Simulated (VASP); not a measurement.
```
CELL_PARAMETERS angstrom
      0.00000     3.19852     3.19852
      3.19852     0.00000     3.19852
      3.19852     3.19852     0.00000
ATOMIC_POSITIONS crystal
  Sn 0.00000 0.00000 0.00000
  Te 0.25000 0.25000 0.25000
```

These are PBEsol GGA, VASP's PBE PAW potentials (set 64) (plane waves; VASP 6.6.1) values and carry that method's errors. Numerical set-up: 500 eV cut-off, 11×11×11 Γ-centred mesh, first-order Methfessel-Paxton smearing of 0.10 eV, potentials Sn_d Te.

### Question
The cell above, a hypothetical zinc blende form of SnTe, is a generated starting guess, not a cell relaxed at zero pressure, so the change in volume from it doesn't measure the compressibility. Its ions, cell shape and volume are relaxed at an external pressure of 45.0 GPa, with symmetry kept. Give the cell that the relaxation ends in.

### Answer

```
CELL_PARAMETERS angstrom
      0.00000     2.93408     2.93408
      2.93408     0.00000     2.93408
      2.93408     2.93408     0.00000
ATOMIC_POSITIONS crystal
  Sn 0.00000 0.00000 0.00000
  Te 0.25000 0.25000 0.25000
```
Space group F-43m (216), at a tolerance of 0.03 Å.

```tsv
step	E(σ→0) (eV)	max force (eV/Å)	pressure (GPa)	volume (Å³)
1	-4.3352	0.000	45.21	50.46
2	-4.4027	0.000	44.38	50.70
3	-4.3517	0.000	45.01	50.52
```

The structure was generated: SnTe was put into the zinc blende type (F-43m), which need not be its known phase. The run in the table restarts from a cell already compressed to near 45 GPa, so its small changes in energy and volume don't show the response to that pressure. Symmetry was kept, so distortions that lower it aren't found.
